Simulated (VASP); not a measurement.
All values below come from r2SCAN meta-GGA, VASP's PBE PAW potentials (set 64) (plane waves; VASP 6.6.1).

Gaps are without spin-orbit coupling.

```yaml
volume_per_atom: 14.97 Å³/atom
band gap (over mesh and band path): 3.66 eV
smallest direct gap (over mesh and band path): 3.92 eV
```

Which relaxed crystal gives these values?
(A) MnBr2, P-3m1 (164)
(B) BaZrO3, Pm-3m (221)
(C) CsPbCl3, R32 (155)
(D) Nb2O5, C2/m (12)

B, BaZrO3, Pm-3m (221)
